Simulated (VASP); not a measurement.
A cell of TiCo (CsCl type) near equilibrium:

```xyz
2
Lattice="2.9658 0.0000 0.0000 0.0000 2.9658 0.0000 0.0000 0.0000 2.9658" Properties=species:S:1:pos:R:3 pbc="T T T"
Ti     0.0000     0.0000     0.0000
Co     1.4829     1.4829     1.4829
```

The numbers are results of PBE GGA, VASP's PBE PAW potentials (set 64) (plane waves; VASP), not measurements.

```tsv
run	ΔE (meV/atom)	σxx	σyy	σzz	largest shear component, with its sign (GPa)	largest force (eV/Å)
as it is	0.0	0.45	0.45	0.45	0.00	0.000
after one change	6.5	0.86	0.86	0.62	0.00	0.344
```
Stress is in GPa, positive when the cell is compressed.

Q: Name the change that produced these shifts.
(A) isotropic strain of -3.0 %
(B) atom 2 (Co) moved by 0.200 Å along x
(C) atom 1 (Ti) moved by 0.075 Å along z
(D) uniaxial strain of -1.5 % along y

A: C, atom 1 (Ti) moved by 0.075 Å along z

The compound is TiCo in the CsCl type structure. The run is not spin-polarised, so no magnetic state was tried. The electron count is odd and the run is not spin-polarised, which forces a metal.
